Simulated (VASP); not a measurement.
Here is the system:

```
CeO2
1.0
    0.00000     2.69865     2.69865
    2.69865     0.00000     2.69865
    2.69865     2.69865     0.00000
Ce O
1 2
Direct
  0.00000   0.00000   0.00000
  0.25000   0.25000   0.25000
  0.75000   0.75000   0.75000
```

Level of theory: PBEsol GGA, VASP's PBE PAW potentials (set 64) (plane waves; VASP). Numerical set-up: 600 eV cut-off, 10×10×10 Γ-centred mesh, Gaussian smearing of 0.050 eV, potentials Ce O.

Each row applies one change to this cell, which was relaxed at other settings and keeps the small stress of the first row; at a fixed cut-off the stress holds a Pulay part, so it need not integrate to ΔE exactly. Stress is in GPa, positive when the cell is compressed; gaps are those on the k-mesh, and 0.00 means metallic.

| change | ΔE (meV/atom) | σxx | σyy | σzz | largest shear component, with its sign (GPa) | largest force (eV/Å) | gap (eV) |
|---|---|---|---|---|---|---|---|
| none | 0.0 | 0.00 | 0.00 | 0.00 | 0.00 | 0.000 | 1.99 |
| biaxial strain of +0.5 % in the xy plane | 0.7 | -2.28 | -2.28 | -1.06 | 0.00 | 0.000 | 1.96 |
| biaxial strain of -0.5 % in the xy plane | 1.3 | 2.40 | 2.40 | 1.14 | 0.00 | 0.000 | 2.02 |
| biaxial strain of +1.0 % in the xy plane | 3.2 | -4.47 | -4.47 | -2.06 | 0.00 | 0.000 | 1.93 |
| biaxial strain of -1.0 % in the xy plane | 4.5 | 4.90 | 4.90 | 2.36 | 0.00 | 0.000 | 2.05 |
| biaxial strain of +1.5 % in the xy plane | 7.5 | -6.56 | -6.56 | -2.99 | 0.00 | 0.000 | 1.89 |
| biaxial strain of -1.5 % in the xy plane | 9.8 | 7.52 | 7.52 | 3.66 | 0.00 | 0.000 | 2.07 |
| biaxial strain of +2.0 % in the xy plane | 13.5 | -8.55 | -8.55 | -3.86 | 0.00 | 0.000 | 1.85 |
| biaxial strain of -2.0 % in the xy plane | 17.2 | 10.26 | 10.26 | 5.05 | 0.00 | 0.000 | 2.09 |
| biaxial strain of +2.5 % in the xy plane | 21.2 | -10.45 | -10.45 | -4.67 | 0.00 | 0.000 | 1.81 |
| biaxial strain of -2.5 % in the xy plane | 26.8 | 13.11 | 13.11 | 6.53 | 0.00 | 0.000 | 2.11 |
| biaxial strain of +3.0 % in the xy plane | 30.5 | -12.25 | -12.25 | -5.42 | 0.00 | 0.000 | 1.77 |
| biaxial strain of -3.0 % in the xy plane | 38.7 | 16.09 | 16.09 | 8.10 | 0.00 | 0.000 | 2.13 |

Failed runs are left out, and for metals the shear rows, which the mesh's noise covers.

The compound is CeO2 in the fluorite structure. The run is not spin-polarised, so no magnetic state was tried.
